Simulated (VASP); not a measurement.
A VASP calculation is set up with these files.

**KPOINTS**
```
Automatic mesh
0
Gamma
5 5 5
0 0 0
```

### INCAR
```
SYSTEM = Y2InNi2
PREC = Accurate
ENCUT = 300
EDIFF = 1E-6
NELM = 100
ALGO = Normal
LREAL = .FALSE.
LASPH = .TRUE.
ISMEAR = 0
SIGMA = 0.272
LMAXMIX = 4
LWAVE = .FALSE.
LCHARG = .FALSE.
ISIF = 2
LSORBIT = .TRUE.
LNONCOLLINEAR = .TRUE.
MAGMOM = 0.0 0.0 0.0 0.0 0.0 0.0 0.0 0.0 0.0 0.0 0.0 0.0 0.0 0.0 0.0
GGA_COMPAT = .FALSE.
LORBIT = 11
```

POSCAR:
```
Y2InNi2
1
    1.9273450000    -7.0824900000     0.0000000000
    1.9273450000     7.0824900000     0.0000000000
    0.0000000000     0.0000000000     3.7188300000
Y In Ni
2 1 2
Direct
  0.3631400000   0.6368600000   0.5000000000
  0.6368600000   0.3631400000   0.5000000000
  0.0000000000   0.0000000000   0.0000000000
  0.7999600000   0.2000400000   0.0000000000
  0.2000400000   0.7999600000   0.0000000000
```

POTCAR, in this order: Y_sv In_d Ni (LDA.64 set). Program: vasp_ncl.

Task: Translate this LDA+SOC calculation to the unnamed code.

Result: One equivalent input (not run):
Unnamed-code input:
```yaml
crystal:
  lattice:
    - [1.9273450, -7.0824900, 0.0000000]
    - [1.9273450, 7.0824900, 0.0000000]
    - [0.0000000, 0.0000000, 3.7188300]
  atoms:
    - { symbol: Y, position: [0.3631400, 0.6368600, 0.5000000] }
    - { symbol: Y, position: [0.6368600, 0.3631400, 0.5000000] }
    - { symbol: In, position: [0.0000000, 0.0000000, 0.0000000] }
    - { symbol: Ni, position: [0.7999600, 0.2000400, 0.0000000] }
    - { symbol: Ni, position: [0.2000400, 0.7999600, 0.0000000] }
kpoints:
  mp_grid: { grid: [5, 5, 5] }
hamiltonian:
  xc: lda
  pseudopotentials: { kind: paw }
magnetization: { noncollinear: true, spin_orbit: true }
scf:
  occupations: { method: gaussian, width: 0.272 }
  max_iter: 100
output: { forces: true, stress: true, eigenvalues: true }
```
The two are equivalent in intent, not identical: each code has its own PAW files, so the cut-off isn't converted (ENCUT is set for VASP's; basis.ecutwfc is left out, and the unnamed code then takes the one that its files recommend); the unnamed code stops its SCF on the density residual and VASP on the energy change (EDIFF); the unnamed code's lda is the Perdew-Wang form, while the LDA potentials of VASP carry Perdew-Zunger's.

The structure comes from a computed database's Y2InNi2 entry; how it stands against other phases isn't given here. The cell was not relaxed at this level. The k-mesh is coarse (spacing up to 0.34 per Å, 2π included), so the numbers may not be converged in it. The run is one of a series of settings (GGA_COMPAT = .FALSE., LNONCOLLINEAR = .TRUE., LSORBIT = .TRUE., MAGMOM = 0.0 0.0 0.0 0.0 0.0 0.0 0.0 0.0 0.0 0.0 0.0 0.0 0.0 0.0 0.0, program vasp_ncl against the base run), some of them coarse on purpose.
